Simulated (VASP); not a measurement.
Method: vdW-DF2, VASP's PBE PAW potentials (set 64) (plane waves; VASP).

VASP ran on this input.

POSCAR:
```
InP
1
    0.0000000000     3.0530453379     3.0530453379
    3.0530453379     0.0000000000     3.0530453379
    3.0530453379     3.0530453379     0.0000000000
In P
1 1
Direct
  0.0000000000   0.0000000000   0.0000000000
  0.2500000000   0.2500000000   0.2500000000
```

INCAR:
```
! general
SYSTEM   = InP
PREC     = Accurate
ENCUT    = 520
LREAL    = .FALSE.
LASPH    = .TRUE.

! electronic loop
EDIFF    = 1E-7
NELM     = 100
ALGO     = Normal
LMAXMIX  = 4

! smearing
ISMEAR   = 1
SIGMA    = 0.1

! functional
GGA      = ML
LUSE_VDW = .TRUE.
AGGAC    = 0.0
ZAB_VDW  = -1.8867

! ions
ISIF     = 2

! output
LWAVE    = .FALSE.
LCHARG   = .FALSE.
```

File KPOINTS:
```
Automatic
0
G
 10 10 10
0 0 0
```

POTCAR, in this order: In_d P (PBE.64 set). Program: vasp_std.

The run wrote:

OSZICAR:
```
       N       E                     dE             d eps       ncg     rms          rms(c)
DAV:   1     0.118654917138E+03    0.11865E+03   -0.84798E+03  1222   0.148E+03
DAV:   2     0.499109357910E+01   -0.11366E+03   -0.11069E+03  1282   0.320E+02
DAV:   3    -0.349695683372E+01   -0.84881E+01   -0.84322E+01  1597   0.927E+01
DAV:   4    -0.374297728382E+01   -0.24602E+00   -0.24585E+00  1445   0.181E+01
DAV:   5    -0.375546825368E+01   -0.12491E-01   -0.12491E-01  1826   0.348E+00    0.463E+00
DAV:   6    -0.323456406657E+01    0.52090E+00   -0.12212E+00  1751   0.155E+01    0.271E+00
DAV:   7    -0.322338315802E+01    0.11181E-01   -0.21424E-01  1370   0.305E+00    0.116E+00
DAV:   8    -0.322249757096E+01    0.88559E-03   -0.13153E-02  1453   0.146E+00    0.364E-01
DAV:   9    -0.322257241455E+01   -0.74844E-04   -0.35843E-03  1502   0.726E-01    0.186E-01
DAV:  10    -0.322256382847E+01    0.85861E-05   -0.26167E-04  1631   0.124E-01    0.142E-01
DAV:  11    -0.322257827925E+01   -0.14451E-04   -0.54306E-05  1405   0.698E-02    0.190E-02
DAV:  12    -0.322257952534E+01   -0.12461E-05   -0.21059E-05  1597   0.838E-02    0.146E-02
DAV:  13    -0.322257955106E+01   -0.25722E-07   -0.83782E-07  1481   0.863E-03
   1 F= -.32225796E+01 E0= -.32226485E+01  d E =0.206849E-03
```

OUTCAR:
```
------------------------ aborting loop because EDIFF is reached ----------------------------------------
  FORCE on cell =-STRESS in cart. coord.  units (eV):
  Direction    XX          YY          ZZ          XY          YZ          ZX
  --------------------------------------------------------------------------------------
  Total       -0.0099243     -0.0099243     -0.0099243     -0.0000000     -0.0000000      0.0000000
  in kB       -0.2793702     -0.2793702     -0.2793702     -0.0000000     -0.0000000      0.0000000
  external PRESSURE =      -0.2793702 kB  Pullay stress =       0.0000000 kB
  volume of cell :       56.92
      direct lattice vectors                 reciprocal lattice vectors
     0.000000000  3.053045338  3.053045338    -0.163770906  0.163770906  0.163770906
     3.053045338  0.000000000  3.053045338     0.163770906 -0.163770906  0.163770906
     3.053045338  3.053045338  0.000000000     0.163770906  0.163770906 -0.163770906
  FREE ENERGIE OF THE ION-ELECTRON SYSTEM (eV)
  ---------------------------------------------------
  free  energy   TOTEN  =        -3.2225795511 eV

  energy  without entropy=       -3.2227864000  energy(sigma->0) =       -3.22264850
```
(Selected blocks of OUTCAR.)

The compound is InP in the zinc blende structure. It was relaxed first, which changed the volume by +13 %.
